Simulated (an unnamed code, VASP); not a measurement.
# TePtSe (2H PtSeTe monolayer) in two plane-wave programs

Wanted: the spread between two codes on one cell, functional and k mesh. The structure shown is the end of the unnamed-code relaxation below.

Main program and level: unnamed code; plane waves, with VASP 6.6.1 beside it; PBE.

### Step 1. Set-up

The cell holds 3 atoms: 1 Pt, 1 Se and 1 Te. Cell: a = 3.801 Å, b = 3.801 Å, c = 16.430 Å, α = 90.0°, β = 90.0°, γ = 120.0°. As first built, before any earlier steps moved the atoms or strained the cell (in the runner's words): own sheet built from covalent radii; start for a relaxation. Vacuum lies along c.

### Step 2. The unnamed code: relaxation, PBE

The unnamed code runs on its default PAW (the set named soft_2) files.

This run makes the geometry at which the two programs are then compared.

Input file input.yaml:

```yaml
crystal:
  lattice:
    - [3.7633259166, 0.0, 0.0]
    - [-1.8816629583, 3.2591358465, 0.0]
    - [0.0, 0.0, 16.43]
  atoms:
    - { symbol: Pt, position: [0.0, 0.0, 0.502428145] }
    - { symbol: Se, position: [0.3333333333, 0.6666666667, 0.5910608545] }
    - { symbol: Te, position: [0.3333333333, 0.6666666667, 0.4065110006] }
kpoints:
  mp_grid: { grid: [7, 7, 1] }
scf:
  occupations: { method: fermi_dirac, width: 0.05 }
  max_iter: 100
hamiltonian:
  xc: pbe
relax:
  adjacent_minimum: "off"
  f_tol: 0.01
  max_steps: 60
  cell: { fix: [c, alpha, beta] }
```

Command:

```sh
$ dft run input.yaml --threads 4 --pin off --max-ram 10240MiB --backend cpu --events-out ev --progress --plain --runs-dir out
```

Numbers of over 12 decimals in the logs are rounded to 6 here.

The log of the run:

```text
Engine: dft, aarch64-unknown-linux-gnu
Pseudopotentials: kind: paw
Pseudopotential: Pt, paw, valence charge 18, recommended cutoff 420 eV (normal), Pt.paw
Pseudopotential: Se, paw, valence charge 16, recommended cutoff 420 eV (normal), Se.paw
Pseudopotential: Te, paw, valence charge 16, recommended cutoff 420 eV (normal), Te.paw
Functional definition: PBE
  parameter kappa = 0.804
  parameter beta = 0.066725
  exchange = pbe_x(kappa = kappa, mu = beta*pi^2/3)
  correlation = pbe_c(beta = beta)
Crystal: 3 atoms, lattice volume = 201.517 Å³
Basis set: ecut = 420 eV, 3931 PW (Γ), exchange–correlation on 54×54×240 points (8 copies of the dense FFT grid, shifted against one another)
Bands: 30, of which v1, the nominal top of the filled ones, is band 25 counted from 1 (24 counted from 0)
Symmetry: 6 space group operations
Space group: P3m1 (ITA 156), of the structure as read, at distance tolerance 5.9e-5 Å
k-points: 8 of 49 (time reversal used)
Non-local potential: Pt, projectors of the file, l = 0: 3, l = 1: 2, l = 2: 2, l = 3: 1
Non-local potential: Se, projectors of the file, l = 0: 2, l = 1: 2, l = 2: 3, l = 3: 1
Non-local potential: Te, projectors of the file, l = 0: 2, l = 1: 2, l = 2: 2, l = 3: 2
PAW form: soft (Blöchl's): semilocal exchange-correlation on the pseudo side does not see the compensation charge
PAW one-centre angular grid: Pt, 590 points (default); XC on 64 Gauss nodes
PAW one-centre angular grid: Se, 590 points (default); XC on 64 Gauss nodes
PAW one-centre angular grid: Te, 590 points (default); XC on 64 Gauss nodes
Initial density: superposition of atomic densities (neutral atoms: chi_scale 0, normalization atom), corrected by the library's trained network
Initial wavefunctions: pseudopotential atomic-orbital guess
Functional: x = pbe(κ = 0.804, μ = 0.219515), c = pbe(β = 0.066725)
SCF iter   1: F=—  HF=-24972.053363 eV  |F-HF|=—  |Δ(HF+E_count)|=         —  Δρ=2.86e-3  dr2=1.10e-2  ethr=1.77e-3  ⟨swp⟩=8.5  Hψ=1117  notcnv=0
preconditioner: auto → LDOS  [insulator: Δε(μ)=0.357 eV  Ē_g=8.377 eV  σ=0.050 eV  W_gap=0.87  n_scr=40 (ndim 8)  ℏωp=12.3 eV  f_vac=0.610  D(μ)=1.57/eV (n_scr^D=6)  ε∞_Penn≈3.1  β→1.0]
SCF iter   2: F=—  HF=-24972.054025 eV  |F-HF|=—  |Δ(HF+E_count)|=   6.61e-4  Δρ=8.59e-4  dr2=1.52e-3  ethr=2.21e-5  ⟨swp⟩=2.8  Hψ=540  notcnv=0
SCF iter   3: F=—  HF=-24972.053811 eV  |F-HF|=—  |Δ(HF+E_count)|=   2.14e-4  Δρ=2.99e-4  dr2=2.81e-4  ethr=3.03e-6  ⟨swp⟩=2.0  Hψ=463  notcnv=0
SCF iter   4: F=—  HF=-24972.053750 eV  |F-HF|=—  |Δ(HF+E_count)|=   6.15e-5  Δρ=6.55e-5  dr2=1.30e-5  ethr=5.62e-7  ⟨swp⟩=3.0  Hψ=556  notcnv=0
SCF iter   5: F=—  HF=-24972.053778 eV  |F-HF|=—  |Δ(HF+E_count)|=   2.86e-5  Δρ=1.62e-5  dr2=8.32e-7  ethr=2.60e-8  ⟨swp⟩=2.0  Hψ=367  notcnv=0
SCF iter   6: F=—  HF=-24972.053779 eV  |F-HF|=—  |Δ(HF+E_count)|=   4.75e-7  Δρ=6.07e-6  dr2=1.25e-7  ethr=2.00e-10  ⟨swp⟩=5.9  Hψ=983  notcnv=0
SCF iter   7: F=-24972.053779 eV  HF=-24972.053779 eV  |F-HF|=1.65e-9  |Δ(HF+E_count)|=   8.54e-8  Δρ=2.11e-6  dr2=1.92e-8  ethr=2.00e-10  ⟨swp⟩=5.0  Hψ=813  notcnv=0
SCF 1 converged in 7 iterations: F = -24972.053779 eV  dr2 = 1.92e-8
  greatest PAW one-centre occupation: 1.000 electrons in one spin orbital (limit 2), on the Pt atom at site 0 (counted from 0), in its partial waves of l = 0
relax step   1: F+E_penalty+E_count = -24972.05377862 eV  Δ(F+E_penalty+E_count) = +0.000e0 eV  max|allowed force component| = 1.352e-1 eV/Å  Δτ_max = 0.0000 Å  P = +0.004 GPa  Ω = 201.517 Å³  fix = [c, alpha, beta]  reactions: c -0.208 GPa  (7 SCF iters, dr2 threshold 1.00e-7 eV, accepted)
[...]
relax step   2: F+E_penalty+E_count = -24972.05630577 eV  Δ(F+E_penalty+E_count) = -2.527e-3 eV  max|allowed force component| = 1.508e-1 eV/Å  Δτ_max = 0.0397 Å  P = +0.336 GPa  Ω = 203.974 Å³  energy of the carried Pulay correction = -1.862e-4 eV  fix = [c, alpha, beta]  reactions: c +0.320 GPa  (6 SCF iters, dr2 threshold 3.00e-7 eV, accepted)
[...]
relax step   3: F+E_penalty+E_count = -24972.05828157 eV  Δ(F+E_penalty+E_count) = -1.976e-3 eV  max|allowed force component| = 5.404e-2 eV/Å  Δτ_max = 0.0112 Å  P = -0.049 GPa  Ω = 205.889 Å³  energy of the carried Pulay correction = -3.298e-4 eV  fix = [c, alpha, beta]  reactions: c -0.069 GPa  (5 SCF iters, dr2 threshold 3.00e-7 eV, accepted)
[...]
relax step   4: F+E_penalty+E_count = -24972.05858496 eV  Δ(F+E_penalty+E_count) = -3.034e-4 eV  max|allowed force component| = 1.291e-2 eV/Å  Δτ_max = 0.0046 Å  P = +0.009 GPa  Ω = 205.571 Å³  energy of the carried Pulay correction = -3.060e-4 eV  fix = [c, alpha, beta]  reactions: c -0.001 GPa  (4 SCF iters, dr2 threshold 1.83e-7 eV, accepted)
[...]
relax step   5: F+E_penalty+E_count = -24972.05859525 eV  Δ(F+E_penalty+E_count) = -1.029e-5 eV  max|allowed force component| = 2.181e-3 eV/Å  Δτ_max = 0.0011 Å  P = +0.003 GPa  Ω = 205.626 Å³  energy of the carried Pulay correction = -3.101e-4 eV  fix = [c, alpha, beta]  reactions: c -0.001 GPa  (4 SCF iters, dr2 threshold 1.04e-8 eV, accepted)
[...]
relax step   6: F+E_penalty+E_count = -24972.05888440 eV  Δ(F+E_penalty+E_count) = -2.892e-4 eV  max|allowed force component| = 2.127e-3 eV/Å  Δτ_max = 0.0000 Å  P = +0.002 GPa  Ω = 205.626 Å³  fix = [c, alpha, beta]  reactions: c -0.000 GPa  stress off target by 2.82e-3 GPa on what of the cell is left free  SCF on the basis re-selected at this cell (its energy is not comparable with the rows above)  (7 SCF iters)
basis re-selected at this cell: Δ(F+E_penalty+E_count) = -2.892e-4 eV, ΔP = -0.001 GPa vs the last step (what re-selecting the basis moved, of the pressure what is left beyond the Pulay correction that the steps carried, after the strain that the cell walked since its last selection, with what the two solves' SCF thresholds leave and, on support functions, any second-order correction that the steps lacked; it is no m [...]
SCF converged after 7 iterations
Free energy (F): -24972.058884 eV
Harris-Foulkes:  -24972.058884 eV  (|F-HF|=1.09e-11)
Internal energy: -24972.043834 eV  (E = F + TS)
E sigma→0 (E₀):  -24972.051359 eV
Entropy (-TS):   -0.015051 eV (-5.017 meV/atom)
Fermi energy:    1.545568 eV
--- Per-component energies (eV) ---
  E_band       = -1421.405428
  E_kinetic    = 935.194744
  E_local      = -31908.368873  (includes V_loc(G=0)·N_el)
  E_nonlocal   = -704.638696
  E_hartree    = 15605.909519
  E_xc         = -488.801762
  E_vxc        = -503.122790  (∫ρ·V_xc dr)
  E_paw        = -16029.194959  (= ΣΔE_a)
  E_vpaw       = -452.288526  (= ΣTr[D̂ρ^β])
  E_aug_tail   = -0.000589  (compensation charges beyond the density's cutoff)
  E_ewald      = 7617.856782
  E_smearing   = -0.015051  (= −TS)
  E_closure    = 0.000000  (closes the sum)
  Σ components = -24972.058884   (vs F -24972.058884, Δ=0.00e0)
--- Forces (eV/Å), atoms counted from 1 ---
  atom   1  Pt    -0.00000000     0.00000000     0.00197957
  atom   2  Se     0.00000000     0.00000000     0.00014731
  atom   3  Te     0.00000000    -0.00000000    -0.00212715
  max |Σ_I F_I| component: 2.68e-7 eV/Å
--- Stress (GPa, compression-positive) ---
        0.002824       0.000000      -0.000000
        0.000000       0.002824      -0.000000
       -0.000000      -0.000000      -0.000106
  P = ⅓ Tr σ = 0.0018 GPa (0.018 kbar)
--- Relaxed structure (5 steps of the walk, 5 accepted, 1 SCFs on fresh bases) ---
  F+E_penalty+E_count = -24972.05888440 eV   max|allowed force component| = 2.127e-3 eV/Å   (the final SCF, on the basis selected at the relaxed cell)
  cell:  # Å, volume = 205.6258 Å³
    - [3.801497, 0, 0]
    - [-1.900749, 3.292193, 0]
    - [0, 0, 16.43]
  atoms:
    - { symbol: Pt, position: [0, -3.700743415524894e-17, 0.501371] }
    - { symbol: Se, position: [0.333333, 0.666667, 0.589771] }
    - { symbol: Te, position: [0.333333, 0.666667, 0.408858] }
```

It took 11 s on 4 threads of Arm Neoverse N1, shared host; peak memory 0.55 GiB.

### Step 3. VASP: single point, PBE

The same cell, functional, mesh and smearing now go to VASP, with its own data sets.

Lines of VASP's logs that name or quote its potential files are left out.

Input file INCAR:

```
SYSTEM = TePtSe
PREC = Accurate
ENCUT = 500
EDIFF = 1E-06
NELM = 120
ISMEAR = -1
SIGMA = 0.05
LREAL = .FALSE.
ALGO = Normal
GGA = PE
NBANDS = 17
LASPH = .TRUE.
LORBIT = 11
LWAVE = .FALSE.
LCHARG = .FALSE.
ISIF = 2
GGA_COMPAT = .FALSE.
```

Input file POSCAR:

```
TePtSe
1.0
    3.8014970618      0.0000000000      0.0000000000
   -1.9007485309      3.2921930279      0.0000000000
    0.0000000000      0.0000000000     16.4300000000
Pt Se Te
1 1 1
Direct
    0.0000000000      0.0000000000      0.5013714196
    0.3333333333      0.6666666667      0.5897710039
    0.3333333333      0.6666666667      0.4088575766
```

Input file KPOINTS:

```
Automatic mesh
0
Gamma
7 7 1
0 0 0
```

PAW data sets: Pt, Se and Te (PBE family, release 64).

Command:

```sh
$ mpirun -np 1 vasp_std
```

The log of the run:

```text
[banner, memory and clock lines left out]
running    1 mpi-ranks, on    1 nodes
 distrk:  each k-point on    1 cores,    1 groups
 distr:  one band on    1 cores,    1 groups

 POSCAR found type information on POSCAR PtSeTe
 POSCAR found :  3 types and       3 ions
 LDA part: xc-table for (Slater+PW92), standard interpolation
 POSCAR, INCAR and KPOINTS ok, starting setup
 FFT: planning ... GRIDC
 FFT: planning ... GRID_SOFT
 FFT: planning ... GRID
 WAVECAR not read
 entering main loop
       N       E                     dE             d eps       ncg     rms          rms(c)
DAV:   1     0.144232834141E+03    0.14423E+03   -0.75757E+03   272   0.948E+02
DAV:   2    -0.114198382027E+01   -0.14537E+03   -0.13813E+03   381   0.170E+02
DAV:   3    -0.130686106048E+02   -0.11927E+02   -0.11835E+02   342   0.580E+01
DAV:   4    -0.133059566857E+02   -0.23735E+00   -0.23654E+00   390   0.886E+00
DAV:   5    -0.133104996976E+02   -0.45430E-02   -0.45427E-02   383   0.106E+00    0.123E+01
DAV:   6    -0.129636208710E+02    0.34688E+00   -0.40314E+00   346   0.138E+01    0.841E+00
DAV:   7    -0.128899965356E+02    0.73624E-01   -0.30327E+00   326   0.996E+00    0.357E+00
DAV:   8    -0.127683107916E+02    0.12169E+00   -0.53896E-01   338   0.460E+00    0.394E-01
DAV:   9    -0.127676627440E+02    0.64805E-03   -0.56412E-02   323   0.157E+00    0.435E-01
DAV:  10    -0.127676451996E+02    0.17544E-04   -0.23810E-03   375   0.296E-01    0.335E-01
DAV:  11    -0.127672804259E+02    0.36477E-03   -0.94392E-04   348   0.201E-01    0.209E-01
DAV:  12    -0.127672070629E+02    0.73363E-04   -0.30408E-04   359   0.106E-01    0.102E-01
DAV:  13    -0.127671759742E+02    0.31089E-04   -0.64065E-05   342   0.526E-02    0.596E-02
DAV:  14    -0.127671664516E+02    0.95226E-05   -0.22714E-05   316   0.207E-02    0.249E-02
DAV:  15    -0.127671714324E+02   -0.49808E-05   -0.29709E-05   303   0.331E-02    0.778E-03
DAV:  16    -0.127671803093E+02   -0.88769E-05   -0.56156E-06   306   0.102E-02    0.138E-02
DAV:  17    -0.127671936230E+02   -0.13314E-04   -0.16160E-06   258   0.619E-03    0.813E-03
DAV:  18    -0.127672036824E+02   -0.10059E-04   -0.44027E-07   254   0.349E-03    0.271E-03
DAV:  19    -0.127672127702E+02   -0.90878E-05   -0.46243E-07   261   0.223E-03    0.242E-03
DAV:  20    -0.127672152561E+02   -0.24859E-05   -0.57309E-08   279   0.947E-04    0.234E-03
DAV:  21    -0.127672165296E+02   -0.12736E-05   -0.35283E-08   249   0.766E-04    0.102E-03
DAV:  22    -0.127672168390E+02   -0.30935E-06   -0.83180E-09   271   0.309E-04
   1 F= -.12767217E+02 E0= -.12759686E+02  d E =-.150620E-01
```

From OUTCAR (step 3):

```text
ion  position               nearest neighbor table
   1  0.000  0.000  0.501-   2 2.63   2 2.63   2 2.63   3 2.67   3 2.67   3 2.67
   2  0.333  0.667  0.590-   1 2.63   1 2.63   1 2.63   3 2.97
   3  0.333  0.667  0.409-   1 2.67   1 2.67   1 2.67   2 2.97

  LATTYP: Found a hexagonal cell.
 ALAT       =     3.8014970618
 C/A-ratio  =     4.3219815070

 Subroutine GETGRP returns: Found  6 space group operations
 (whereof  6 operations were pure point group operations)

The static configuration has the point symmetry C_3v.

 Found      8 irreducible k-points:

   k-points           NKPTS =      8   k-points in BZ     NKDIM =      8   number of bands    NBANDS=     17

   dimension x,y,z NGX =    28 NGY =   28 NGZ =  120
   dimension x,y,z NGXF=    56 NGYF=   56 NGZF=  240

   ENCUT  =  500.0 eV  36.75 Ry    6.06 a.u.   6.93  6.93 29.96*2*pi/ulx,y,z

   NELECT =      22.0000    total number of electrons

 k-points in reciprocal lattice and weights: Automatic mesh
   0.00000000  0.00000000  0.00000000       0.020
   0.14285714  0.00000000  0.00000000       0.122
   0.28571429  0.00000000  0.00000000       0.122
   0.42857143  0.00000000  0.00000000       0.122
   0.14285714  0.14285714  0.00000000       0.122
   0.28571429  0.14285714  0.00000000       0.245
   0.42857143  0.14285714  0.00000000       0.122
   0.28571429  0.28571429  0.00000000       0.122

 average (electrostatic) potential at core
       1 -74.9664       2 -59.5684       3 -96.0389

 E-fermi :  -0.3719

 k-point     1 :       0.0000    0.0000    0.0000
  band No.  band energies     occupation
    ...
      5      -5.2492      2.00000
      6      -4.6379      2.00000
      7      -4.6379      2.00000
      8      -3.0643      2.00000
      9      -1.6585      2.00000
     10      -0.0672      0.00450
     11      -0.0672      0.00450
     12       0.6945      0.00000
     13       0.6945      0.00000
     14       1.9754      0.00000
    ...

 k-point     2 :       0.1429    0.0000    0.0000
  band No.  band energies     occupation
    ...
      6      -4.7849      2.00000
      7      -4.7726      2.00000
      8      -3.2468      2.00000
      9      -1.5397      2.00000
     10      -0.7126      1.99781
     11      -0.2825      0.28676
     12      -0.2770      0.26037
     13       0.5561      0.00000
     14       2.8988      0.00000
     15       3.6174      0.00000
    ...

 k-point     3 :       0.2857    0.0000    0.0000
  band No.  band energies     occupation
    ...
      7      -4.6254      2.00000
      8      -3.7060      2.00000
      9      -2.2390      2.00000
     10      -1.6248      2.00000
     11      -1.1308      2.00000
     12      -0.2031      0.06614
     13       0.6823      0.00000
     14       3.0955      0.00000
     15       4.0609      0.00000
     16       4.8698      0.00000
    ...

  Total       -0.0536523     -0.0536523     -0.0628714      0.0000000      0.0000000      0.0000000
  in kB       -0.4180432     -0.4180432     -0.4898762      0.0000000      0.0000000      0.0000000
  external PRESSURE =      -0.4419876 kB  Pullay stress =       0.0000000 kB

  energy-cutoff  :      500.00
  volume of cell :      205.63
      direct lattice vectors                 reciprocal lattice vectors
     3.801497062  0.000000000  0.000000000     0.263054261  0.151874448  0.000000000
    -1.900748531  3.292193028  0.000000000     0.000000000  0.303748897  0.000000000
     0.000000000  0.000000000 16.430000000     0.000000000  0.000000000  0.060864273

 POSITION                                       TOTAL-FORCE (eV/Angst)
 -----------------------------------------------------------------------------------
      0.00000      0.00000      8.23753        -0.000000      0.000000     -0.018112
     -0.00000      2.19480      9.68994         0.000000     -0.000000     -0.006397
     -0.00000      2.19480      6.71753        -0.000000     -0.000000      0.024509
 -----------------------------------------------------------------------------------
    total drift:                                0.000000     -0.000000      0.000260

  FREE ENERGIE OF THE ION-ELECTRON SYSTEM (eV)
  ---------------------------------------------------
  free  energy   TOTEN  =       -12.7672168390 eV

  energy  without entropy=      -12.7521547983  energy(sigma->0) =      -12.75968582

 total charge
# of ion       s       p       d       tot
------------------------------------------
    1        0.629   0.577   8.100   9.305
    2        1.494   2.162   0.048   3.704
    3        1.398   1.829   0.072   3.299
--------------------------------------------------
tot          3.521   4.568   8.219  16.307

[... 3 further parts left out ...]
```

### Step 4. Differences

Known differences besides the potentials themselves: the data sets hold 50 valence electrons in the unnamed code (on its default PAW (the set named soft_2) files) and 22 in VASP; the cutoff is 420 eV in the unnamed code and 500 eV in VASP; the unnamed code's pressure holds a Pulay correction, VASP's none. Total energies have different zeros and are not compared.

The two programs side by side:

```
      quantity  unnamed  VASP  difference
pressure (GPa)    0.00  -0.04       +0.05
```

The largest component of a force difference here is 27 meV/Å. Where the cell holds vacuum, a pressure given here is an average over it and none of the material.

### Step 5. Summary of results

```json
{
  "difference in pressure (single point, PBE)": "0.046 GPa",
  "r.m.s. force difference (single point, PBE)": "11 meV/Å"
}
```

**Reading.** The r.m.s. force difference is 11 meV/Å (single point, PBE), within the 12 meV/Å picked in this series as the mark of a large difference. The data sets hold unlike numbers of valence electrons (50 in the unnamed code and 22 in VASP), so part of the differences may come from the potentials. How closely two codes agree says nothing of how well the functional describes the real material.

[Lines on the potential files, build, host, timing and source positions are cut from VASP's logs without a mark.]

[Logs are printed without paths, hosts, clocks, repeated set-up lines and the standing remarks that a program may print on its own settings, such as how far it seeks lower states.]

[Hosts, paths, dates, database ids (printed as entryN), source tags and the programs' standing remarks are cut or masked in the printed files.]

[VASP runs that did not converge can be left out without a line of their own.]
